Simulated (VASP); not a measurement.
A 71-atom supercell of GaN (wurtzite) holds Mg on the Ga site with a neighbouring N vacancy in charge state +0. It is relaxed twice, with the total moment held at 0 and at 2 μB. Calculation: PBE GGA, VASP's PBE PAW potentials (set 64) (plane waves; VASP). Numerical set-up: PREC = Normal, LREAL = Auto, ISYM = 0, EDIFF = 1E-5, 400 eV cut-off, 1×1×1 Γ-centred mesh, Gaussian smearing of 0.050 eV, potentials Ga N Mg.

The supercell is sampled at Γ alone, which is coarse: total energies, pressure and levels can be off, energies of defects by several tenths of an eV.

Question: Which spin state lies lower, and by how much?

Answer: The state with 0 μB lies lower, by 1.96 eV. In the 2 μB state the moment is spread thinly over the whole cell instead of sitting at the defect, so the difference is mostly the cost of lifting an electron across the gap at Γ (2.00 eV in the 0 μB state), not a spin splitting of a localised defect level.

The cell is a supercell with a defect, built from GaN (wurtzite).
